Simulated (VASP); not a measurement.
Data:

```xyz
3
Lattice="0.0000 3.1962 3.1962 3.1962 0.0000 3.1962 3.1962 3.1962 0.0000" Properties=species:S:1:pos:R:3 pbc="T T T"
Mg     1.5981     1.5981     1.5981
Mg     4.7943     4.7943     4.7943
Si     3.1962     3.1962     6.3923
```

Calculation: PBE GGA with D3 dispersion (Becke-Johnson damping), VASP's PBE PAW potentials (set 64) (plane waves; VASP). Run with 520 eV cut-off, 6×6×6 Γ-centred mesh, Gaussian smearing of 0.050 eV, potentials Mg Si.

### Question
Give the stress tensor in GPa (positive for a compressed cell).

### Answer

```
-3.11   0.00   0.00
 0.00  -3.11   0.00
 0.00   0.00  -3.11
```
The pressure is its mean diagonal, -3.11 GPa.

The compound is Mg2Si in the antifluorite structure. This cell is one point of a volume scan, at 1.06 of the reference volume.
